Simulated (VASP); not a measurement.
VASP runs on ZnSnP$_{2}$ (space group I-42d) share one base input (PBE GGA, plane waves, VASP's PBE PAW potentials (set 64)) and change the settings named in each case.

**POSCAR**
```
ZnSnP2
1
   -2.8525520000     2.8525520000     5.7199240000
    2.8525520000    -2.8525520000     5.7199240000
    2.8525520000     2.8525520000    -5.7199240000
Zn Sn P
2 2 4
Direct
  0.7500000000   0.2500000000   0.5000000000
  0.0000000000   0.0000000000   0.0000000000
  0.2500000000   0.7500000000   0.5000000000
  0.5000000000   0.5000000000   0.0000000000
  0.3750000000   0.3536200000   0.4786200000
  0.6463800000   0.1250000000   0.0213800000
  0.8750000000   0.8963800000   0.5213800000
  0.1036200000   0.6250000000   0.9786200000
```

INCAR:
```
SYSTEM = ZnSnP2
PREC = Accurate; ENCUT = 300; LREAL = .FALSE.
LASPH = .TRUE.
EDIFF = 1E-6; NELM = 100; ALGO = Normal
LMAXMIX = 4
ISMEAR = 0; SIGMA = 0.01
GGA = PE
ISIF = 2
LWAVE = .FALSE.; LCHARG = .FALSE.
```

### KPOINTS
```
Regular mesh
0
Gamma
4 4 4
0 0 0
```

POTCAR, in this order: Zn Sn_d P (PBE.64 set). Program: vasp_std.

```csv
change,E(σ→0) (eV/atom),pressure (GPa),largest force (eV/Å),gap on the mesh (eV)
base run,-4.1301,-0.31,0.016,0.69
"GGA removed, POTCAR Zn Sn_d P (LDA.64 set)",-4.7594,-4.75,0.080,0.52
"GGA_COMPAT = .FALSE., LNONCOLLINEAR = .TRUE., LSORBIT = .TRUE., MAGMOM = 0.0 0.0 0.0 0.0 0.0 0.0 0.0 0.0 0.0 0.0 0.0 0.0 0.0 0.0 0.0 0.0 0.0 0.0 0.0 0.0 0.0 0.0 0.0 0.0, program vasp_ncl",[?],[?],[?],[?]
KPOINTS 6×6×6 Γ-centred mesh,-4.1316,-0.29,0.021,0.69
```

**Question.** Fill in the missing entries.

**Answer.** 
- GGA_COMPAT = .FALSE., LNONCOLLINEAR = .TRUE., LSORBIT = .TRUE., MAGMOM = 0.0 0.0 0.0 0.0 0.0 0.0 0.0 0.0 0.0 0.0 0.0 0.0 0.0 0.0 0.0 0.0 0.0 0.0 0.0 0.0 0.0 0.0 0.0 0.0, program vasp_ncl, E(σ→0) (eV/atom): -4.1435
- GGA_COMPAT = .FALSE., LNONCOLLINEAR = .TRUE., LSORBIT = .TRUE., MAGMOM = 0.0 0.0 0.0 0.0 0.0 0.0 0.0 0.0 0.0 0.0 0.0 0.0 0.0 0.0 0.0 0.0 0.0 0.0 0.0 0.0 0.0 0.0 0.0 0.0, program vasp_ncl, pressure (GPa): -0.33
- GGA_COMPAT = .FALSE., LNONCOLLINEAR = .TRUE., LSORBIT = .TRUE., MAGMOM = 0.0 0.0 0.0 0.0 0.0 0.0 0.0 0.0 0.0 0.0 0.0 0.0 0.0 0.0 0.0 0.0 0.0 0.0 0.0 0.0 0.0 0.0 0.0 0.0, program vasp_ncl, largest force (eV/Å): 0.015
- GGA_COMPAT = .FALSE., LNONCOLLINEAR = .TRUE., LSORBIT = .TRUE., MAGMOM = 0.0 0.0 0.0 0.0 0.0 0.0 0.0 0.0 0.0 0.0 0.0 0.0 0.0 0.0 0.0 0.0 0.0 0.0 0.0 0.0 0.0 0.0 0.0 0.0, program vasp_ncl, gap on the mesh (eV): 0.66

Energies of different potentials or functionals have different zeros. At this cut-off the stress carries a Pulay error, which pulls relaxed volumes low.

The structure comes from a computed database's ZnSnP2 entry; how it stands against other phases isn't given here. The cell was not relaxed at this level, and it may have been scaled.
